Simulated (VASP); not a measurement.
Input:

```yaml
crystal:
  lattice:
    - [3.86779, 0.00000, -0.07736]
    - [0.00000, 3.86779, 0.00000]
    - [-0.10105, 0.00000, 5.05264]
  atoms:
    - { symbol: Sn, position: [0.48977, 0.00000, 0.76985] }
    - { symbol: Sn, position: [0.01023, 0.50000, 0.23015] }
    - { symbol: O, position: [0.49866, 0.50000, 0.99996] }
    - { symbol: O, position: [0.00134, 0.00000, 0.00004] }
```

All values below come from PBE GGA, VASP's PBE PAW potentials (set 64) (plane waves; VASP). Run with 600 eV cut-off, 6×6×4 Γ-centred mesh, Gaussian smearing of 0.050 eV, potentials Sn_d O.

Without a dispersion term in the relaxation, distances and binding between the weakly bound layers, chains or molecules are unreliable, and so is what depends on them.

Q: Estimate the energy per atom (σ→0).

A: 
energy per atom (σ→0): -5.681 eV/atom

The absolute energy has meaning only against runs of the same code, potentials and settings.

The compound is SnO in the litharge structure. This cell was strained or had an atom moved on purpose. Symmetry was kept, so distortions that lower it aren't found.
